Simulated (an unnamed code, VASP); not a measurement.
# MgCdSeS (MgSe (8) / CdS (8)) in two plane-wave programs, part 2 of 2

One calculation is typed for both programs; each brings its own data sets and cutoff. How far apart do they land? The structure shown is the end of the unnamed-code relaxation below.

VASP 6.6.1 and the unnamed code.

So far: The structure; the unnamed code: relaxation, PBEsol.

## 3. VASP: single point, PBEsol

Level of this step: PBEsol; plane waves and PAW (Se, Mg, S, Cd) (VASP).

The same cell, functional and mesh now go to VASP, with its own data sets and cutoff.

Lines of VASP's logs that name or quote its potential files are left out.

INCAR

```
SYSTEM = MgCdSeS
PREC = Accurate
ENCUT = 400
EDIFF = 1E-06
NELM = 100
ISMEAR = 0
SIGMA = 0.01
LREAL = .FALSE.
ALGO = Normal
GGA = PS
NBANDS = 68
LORBIT = 11
LWAVE = .FALSE.
LCHARG = .FALSE.
KPAR = 4
ISIF = 2
```

POSCAR

```
MgCdSeS
1.0
    4.2430000000      0.0000000000      0.0000000000
   -2.1215000000      3.6745457883      0.0000000000
   -2.1215000000      1.2248485961     26.6780630668
Se Mg S Cd
4 4 4 4
Direct
    0.0001482804      0.9998517196      0.0004447791
    0.3757561957      0.6242438043      0.1272685333
    0.7515772536      0.2484227464      0.2547317814
    0.1273993924      0.8726006076      0.3821981460
    0.3435390526      0.6564609474      0.0306171076
    0.7193849661      0.2806150339      0.1581548525
    0.0952102623      0.9047897377      0.2856308259
    0.4709688883      0.5290311117      0.4129066107
    0.5015406223      0.4984593777      0.5046217090
    0.8758391403      0.1241608597      0.6275174748
    0.2501209054      0.7498790946      0.7503627841
    0.6244079939      0.3755920061      0.8732241222
    0.8442160463      0.1557839537      0.5326479719
    0.2184640905      0.7815359095      0.6553923437
    0.5927523772      0.4072476228      0.7782572063
    0.9671331212      0.0328668788      0.9013995172
```

KPOINTS

```
Automatic mesh
0
Gamma
8 8 2
0 0 0
```

PAW data sets: Se, Mg, S and Cd (PBE family, release 64).

The run is started by

```
$ mpirun -np 4 vasp_std
```

Numbers of over 12 decimals in the logs are rounded to 6 here.

Output:

```text
[banner, memory and clock lines left out]
running    4 mpi-ranks, on    1 nodes
 distrk:  each k-point on    1 cores,    4 groups
 distr:  one band on    1 cores,    1 groups

 POSCAR found type information on POSCAR SeMgS Cd
 POSCAR found :  4 types and      16 ions
|                                                                             |
|               ----> ADVICE to this user running VASP <----                  |
|                                                                             |
|     You enforced a specific xc type in the INCAR file but a different       |
|     [... a line on the potential file left out ...]
|     I HOPE YOU KNOW WHAT YOU ARE DOING!                                     |
|                                                                             |

 LDA part: xc-table for (Slater+PW92), standard interpolation
|                                                                             |
|           W    W    AA    RRRRR   N    N  II  N    N   GGGG   !!!           |
|           W    W   A  A   R    R  NN   N  II  NN   N  G    G  !!!           |
|           W    W  A    A  R    R  N N  N  II  N N  N  G       !!!           |
|           W WW W  AAAAAA  RRRRR   N  N N  II  N  N N  G  GGG   !            |
|           WW  WW  A    A  R   R   N   NN  II  N   NN  G    G                |
|           W    W  A    A  R    R  N    N  II  N    N   GGGG   !!!           |
|                                                                             |
|     Your reciprocal lattice and k-lattice belong to different lattice       |
|     classes:                                                                |
|                                                                             |
|        The reciprocal lattice is rhombohedral (trigonal),                   |
|        whereas your k-lattice is base-centered monoclinic.                  |
|                                                                             |
|     Results are often still useful ...                                      |
|                                                                             |

 POSCAR, INCAR and KPOINTS ok, starting setup
 FFT: planning ... GRIDC
 FFT: planning ... GRID_SOFT
 FFT: planning ... GRID
 WAVECAR not read
 entering main loop
       N       E                     dE             d eps       ncg     rms          rms(c)
DAV:   1     0.545817671660E+03    0.54582E+03   -0.39095E+04  5032   0.107E+03
DAV:   2    -0.184924823576E+02   -0.56431E+03   -0.54592E+03  5976   0.266E+02
DAV:   3    -0.620780320986E+02   -0.43586E+02   -0.43303E+02  5836   0.715E+01
DAV:   4    -0.627802440623E+02   -0.70221E+00   -0.70058E+00  6008   0.927E+00
DAV:   5    -0.627920668052E+02   -0.11823E-01   -0.11817E-01  5968   0.116E+00    0.154E+01
DAV:   6    -0.594399154947E+02    0.33522E+01   -0.70354E+00  6204   0.146E+01    0.122E+01
DAV:   7    -0.592473304536E+02    0.19259E+00   -0.29946E+00  5784   0.560E+00    0.473E+00
DAV:   8    -0.592275927127E+02    0.19738E-01   -0.46972E-01  5568   0.361E+00    0.115E+00
DAV:   9    -0.592240217832E+02    0.35709E-02   -0.40999E-02  5736   0.135E+00    0.412E-01
DAV:  10    -0.592247109192E+02   -0.68914E-03   -0.85689E-03  5468   0.356E-01    0.198E-01
DAV:  11    -0.592249747172E+02   -0.26380E-03   -0.73293E-04  5952   0.145E-01    0.800E-02
DAV:  12    -0.592251224282E+02   -0.14771E-03   -0.30263E-04  5696   0.608E-02    0.382E-02
DAV:  13    -0.592251522987E+02   -0.29870E-04   -0.83934E-05  5692   0.361E-02    0.170E-02
DAV:  14    -0.592251512471E+02    0.10516E-05   -0.13432E-05  5280   0.159E-02    0.874E-03
DAV:  15    -0.592251528410E+02   -0.15939E-05   -0.44774E-06  5004   0.624E-03    0.318E-03
DAV:  16    -0.592251530098E+02   -0.16878E-06   -0.40488E-07  3680   0.260E-03
   1 F= -.59225153E+02 E0= -.59225153E+02  d E =-.639952E-24
```

From OUTCAR (step 3):

```text
ion  position               nearest neighbor table
   1  0.000  1.000  0.000-   5 2.58   5 2.58   5 2.58  16 2.64
   2  0.376  0.624  0.127-   5 2.58   6 2.58   6 2.58   6 2.58
   3  0.752  0.248  0.255-   6 2.58   7 2.58   7 2.58   7 2.58
   4  0.127  0.873  0.382-   7 2.58   8 2.58   8 2.58   8 2.58
   5  0.344  0.656  0.031-   2 2.58   1 2.58   1 2.58   1 2.58
   6  0.719  0.281  0.158-   3 2.58   2 2.58   2 2.58   2 2.58
   7  0.095  0.905  0.286-   4 2.58   3 2.58   3 2.58   3 2.58
   8  0.471  0.529  0.413-   9 2.45   4 2.58   4 2.58   4 2.58
   9  0.502  0.498  0.505-   8 2.45  13 2.56  13 2.56  13 2.56
  10  0.876  0.124  0.628-  13 2.53  14 2.56  14 2.56  14 2.56
  11  0.250  0.750  0.750-  14 2.53  15 2.56  15 2.56  15 2.56
  12  0.624  0.376  0.873-  15 2.53  16 2.56  16 2.56  16 2.56
  13  0.844  0.156  0.533-  10 2.53   9 2.56   9 2.56   9 2.56
  14  0.218  0.782  0.655-  11 2.53  10 2.56  10 2.56  10 2.56
  15  0.593  0.407  0.778-  12 2.53  11 2.56  11 2.56  11 2.56
  16  0.967  0.033  0.901-  12 2.56  12 2.56  12 2.56   1 2.64

  LATTYP: Found a trigonal (rhomboedric) cell.
 ALAT       =    26.7902979702
 COS(alpha) =     0.9874581680

 Subroutine GETGRP returns: Found  6 space group operations
 (whereof  6 operations were pure point group operations)

The static configuration has the point symmetry C_3v.

 Found     37 irreducible k-points:

   k-points           NKPTS =     37   k-points in BZ     NKDIM =     37   number of bands    NBANDS=     68

   dimension x,y,z NGX =    28 NGY =   28 NGZ =  180
   dimension x,y,z NGXF=    56 NGYF=   56 NGZF=  360

   ENCUT  =  400.0 eV  29.40 Ry    5.42 a.u.   6.92  6.92 43.69*2*pi/ulx,y,z

   NELECT =     104.0000    total number of electrons

 k-points in reciprocal lattice and weights: Automatic mesh
   0.00000000  0.00000000  0.00000000       0.008
   0.12500000 -0.00000000 -0.00000000       0.031
   0.25000000 -0.00000000 -0.00000000       0.031
   0.37500000 -0.00000000 -0.00000000       0.031
   0.50000000 -0.00000000 -0.00000000       0.023
   0.12500000  0.12500000 -0.00000000       0.016
   0.25000000  0.12500000 -0.00000000       0.031
   0.37500000  0.12500000 -0.00000000       0.031
   0.50000000  0.12500000 -0.00000000       0.062
[...]
0.37500000  0.37500000  0.50000000       0.016
  -0.37500000  0.37500000  0.50000000       0.016

 average (electrostatic) potential at core
       1 -55.5994       2 -55.5036       3 -55.5102       4 -55.5087       5 -39.2948
       6 -39.3265       7 -39.3349       8 -39.2540       9 -89.4286      10 -89.5283
      11 -89.5067      12 -89.4951      13 -39.4556      14 -39.4163      15 -39.3958
      16 -39.4174

 E-fermi :   0.9455

 k-point     1 :       0.0000    0.0000    0.0000
  band No.  band energies     occupation
    ...
     48       0.6254      2.00000
     49       0.6254      2.00000
     50       0.7994      2.00000
     51       0.7994      2.00000
     52       0.8779      2.00000
     53       2.1820      0.00000
     54       2.9326      0.00000
     55       3.2449      0.00000
     56       3.4747      0.00000
     57       3.7329      0.00000
    ...

 k-point     2 :       0.1250   -0.0000   -0.0000
  band No.  band energies     occupation
    ...
     48       0.4372      2.00000
     49       0.4835      2.00000
     50       0.5359      2.00000
     51       0.6963      2.00000
     52       0.8086      2.00000
     53       2.9081      0.00000
     54       3.4290      0.00000
     55       3.7904      0.00000
     56       4.0382      0.00000
     57       4.2653      0.00000
    ...

 k-point     3 :       0.2500   -0.0000   -0.0000
  band No.  band energies     occupation
    ...
     48       0.2586      2.00000
     49       0.3310      2.00000
     50       0.3755      2.00000
     51       0.4627      2.00000
     52       0.5726      2.00000
     53       3.7520      0.00000
     54       4.1398      0.00000
     55       4.5091      0.00000
     56       4.7481      0.00000
     57       4.9353      0.00000
    ...

  Total       -4.9765592     -4.9765592     -0.3400559      0.0000000      0.0000000      0.0000000
  in kB      -19.1694111    -19.1694111     -1.3098752      0.0000000      0.0000000      0.0000000
  external PRESSURE =     -13.2162325 kB  Pullay stress =       0.0000000 kB

  energy-cutoff  :      400.00
  volume of cell :      415.94
      direct lattice vectors                 reciprocal lattice vectors
     4.243000000  0.000000000  0.000000000     0.235682300  0.136071239  0.012494660
    -2.121500000  3.674545788  0.000000000     0.000000000  0.272142479 -0.012494660
    -2.121500000  1.224848596 26.678063067     0.000000000  0.000000000  0.037483981

 POSITION                                       TOTAL-FORCE (eV/Angst)
 -----------------------------------------------------------------------------------
     -2.12150      3.67455      0.01187        -0.000000     -0.000000      0.031177
      0.00000      2.44970      3.39528         0.000000     -0.000000     -0.002330
      2.12150      1.22485      6.79575         0.000000      0.000000     -0.001720
     -2.12150      3.67455     10.19631        -0.000000      0.000000     -0.003715
      0.00000      2.44970      0.81681        -0.000000      0.000000      0.004413
      2.12150      1.22485      4.21927         0.000000     -0.000000      0.001988
     -2.12150      3.67455      7.62008         0.000000     -0.000000      0.002010
      0.00000      2.44970     11.01555        -0.000000     -0.000000      0.007268
      0.00000      2.44970     13.46233         0.000000      0.000000     -0.038656
      2.12150      1.22485     16.74095        -0.000000     -0.000000      0.005312
     -2.12150      3.67455     20.01823        -0.000000     -0.000000      0.004245
     -0.00000      2.44970     23.29593        -0.000000     -0.000000      0.006132
      2.12150      1.22485     14.21002        -0.000000      0.000000     -0.005455
     -2.12150      3.67455     17.48460        -0.000000      0.000000     -0.004148
     -0.00000      2.44970     20.76239        -0.000000      0.000000     -0.005491
      2.12150      1.22485     24.04759        -0.000000     -0.000000     -0.001029
 -----------------------------------------------------------------------------------
    total drift:                                0.000015     -0.000008     -0.001719

  FREE ENERGIE OF THE ION-ELECTRON SYSTEM (eV)
  ---------------------------------------------------
  free  energy   TOTEN  =       -59.2251530098 eV

  energy  without entropy=      -59.2251530098  energy(sigma->0) =      -59.22515301

 total charge
# of ion       s       p       d       tot
------------------------------------------
    1        1.433   2.466   0.012   3.911
    2        1.431   2.491   0.008   3.930
    3        1.430   2.492   0.008   3.930
    4        1.430   2.494   0.008   3.932
    5        0.168   0.136   0.031   0.336
    6        0.167   0.135   0.031   0.333
    7        0.167   0.135   0.031   0.333
    8        0.168   0.138   0.033   0.339
    9        1.316   2.385   0.000   3.702
   10        1.320   2.359   0.000   3.679
   11        1.320   2.358   0.000   3.678
   12        1.320   2.357   0.000   3.677
   13        0.424   0.313   9.555  10.292
   14        0.426   0.312   9.556  10.294
   15        0.426   0.312   9.556  10.294
   16        0.427   0.307   9.554  10.288
--------------------------------------------------
tot         13.374  21.192  38.383  72.949

[... 3 further parts left out ...]
```

The run ends at a pressure of -1.32 GPa, with forces up to 0.039 eV/Å.

## 4. Differences

Known differences besides the potentials themselves: fixed occupations in the unnamed code, narrow Gaussian smearing in VASP; the data sets hold 208 valence electrons in the unnamed code (default PAW (the set named soft_2) files) and 104 in VASP; the cutoff is 420 eV in the unnamed code and 400 eV in VASP; the unnamed code makes its cores anew for this functional, VASP keeps those of its PBE data sets; VASP leaves aspherical gradient terms in its spheres out (LASPH is not set), the unnamed code keeps them. Total energies have different zeros and are not compared.

Both answers:

| quantity | unnamed code | VASP | difference |
| --- | --- | --- | --- |
| gap on the k mesh (eV) | 1.303 | 1.304 | -0.001 |

At this near-relaxed geometry the largest component of a force difference is 35 meV/Å. A gap on the mesh is an upper bound, since the band edges may lie between its points.

## 5. Results

- difference in gap on the k mesh (single point, PBEsol): -8.0e-4 eV
- r.m.s. force difference (single point, PBEsol): 7.5 meV/Å

The r.m.s. force difference is 7.5 meV/Å (single point, PBEsol), within the 12 meV/Å picked in this series as the mark of a large difference. How closely two codes agree says nothing of how well the functional describes the real material.

[Lines on the potential files, build, host, timing and source positions are cut from VASP's logs without a mark.]

[Logs are printed without paths, hosts, clocks, repeated set-up lines and the standing remarks that a program may print on its own settings, such as how far it seeks lower states.]

[Hosts, paths, dates, database ids (printed as entryN), source tags and the programs' standing remarks are cut or masked in the printed files.]
